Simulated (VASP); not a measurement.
Here is the system:

```
CELL_PARAMETERS angstrom
      0.00000     2.99697     2.99697
      2.99697     0.00000     2.99697
      2.99697     2.99697     0.00000
ATOMIC_POSITIONS crystal
  Al 0.25000 0.25000 0.25000
  Al 0.75000 0.75000 0.75000
  Au 0.00000 0.00000 0.00000
```

All values below come from PBEsol GGA, VASP's PBE PAW potentials (set 64) (plane waves; VASP). Settings: 480 eV cut-off, 14×14×14 Γ-centred mesh, first-order Methfessel-Paxton smearing of 0.10 eV, potentials Al Au.

Each row applies one change to this cell, which was relaxed at other settings and keeps the small stress of the first row; at a fixed cut-off the stress holds a Pulay part, so it need not integrate to ΔE exactly. Stress is in GPa, positive when the cell is compressed.

| change | ΔE (meV/atom) | σxx | σyy | σzz | largest shear component, with its sign (GPa) | largest force (eV/Å) |
|---|---|---|---|---|---|---|
| none | 0.0 | 0.41 | 0.41 | 0.41 | 0.00 | 0.000 |
| biaxial strain of +0.5 % in the xy plane | 0.2 | -0.84 | -0.84 | -0.59 | 0.00 | 0.000 |
| biaxial strain of -0.5 % in the xy plane | 1.2 | 1.69 | 1.69 | 1.45 | 0.00 | 0.000 |
| biaxial strain of +1.0 % in the xy plane | 1.8 | -2.02 | -2.02 | -1.49 | 0.00 | 0.000 |
| biaxial strain of -1.0 % in the xy plane | 3.8 | 3.03 | 3.03 | 2.56 | 0.00 | 0.000 |
| biaxial strain of +1.5 % in the xy plane | 4.7 | -3.15 | -3.15 | -2.32 | 0.00 | 0.000 |
| biaxial strain of -1.5 % in the xy plane | 7.9 | 4.44 | 4.44 | 3.71 | 0.00 | 0.000 |
| biaxial strain of +2.0 % in the xy plane | 8.9 | -4.23 | -4.23 | -3.09 | 0.00 | 0.000 |
| biaxial strain of -2.0 % in the xy plane | 13.6 | 5.93 | 5.93 | 4.92 | 0.00 | 0.000 |
| biaxial strain of +2.5 % in the xy plane | 14.3 | -5.26 | -5.26 | -3.81 | 0.00 | 0.000 |
| biaxial strain of -2.5 % in the xy plane | 21.0 | 7.50 | 7.50 | 6.19 | 0.00 | 0.000 |
| biaxial strain of +3.0 % in the xy plane | 20.9 | -6.23 | -6.23 | -4.48 | 0.00 | 0.000 |
| biaxial strain of -3.0 % in the xy plane | 30.1 | 9.14 | 9.14 | 7.53 | 0.00 | 0.000 |

Failed runs are left out, and for metals the shear rows, which the mesh's noise covers.

The compound is AuAl2 in the fluorite structure. The electron count is odd and the run is not spin-polarised, which forces a metal.
